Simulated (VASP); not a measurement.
Given:

```
AlB2
1.0
    1.48979    -2.58039     0.00000
    1.48979     2.58039     0.00000
    0.00000     0.00000     3.23939
Al B
1 2
Cartesian
  2.97958   0.00000   0.00000
  1.48979   0.86013   1.61969
  1.48979  -0.86013   1.61969
```

The numbers are results of PBE GGA with D4 dispersion, VASP's PBE PAW potentials (set 64) (plane waves; VASP 6.6.1), not measurements. Numerical set-up: 520 eV cut-off, 13×13×11 Γ-centred mesh, tetrahedra with Blöchl corrections, potentials Al B.

The cores are frozen, which limits the accuracy of field gradients.

### Question
Give the principal components of the electric field gradient (V/Å²) and the asymmetry η at each nucleus.

### Answer

```json
[
 {"atom": "Al1", "Vxx": "0.0", "Vyy": "0.0", "Vzz": "0.0", "η": "-"},
 {"atom": "B2", "Vxx": "-5.8", "Vyy": "-5.8", "Vzz": "11.6", "η": "0.00"},
 {"atom": "B3", "Vxx": "-5.8", "Vyy": "-5.8", "Vzz": "11.6", "η": "0.00"}
]
```

The compound is AlB2 in the AlB2 type structure. It was relaxed first.
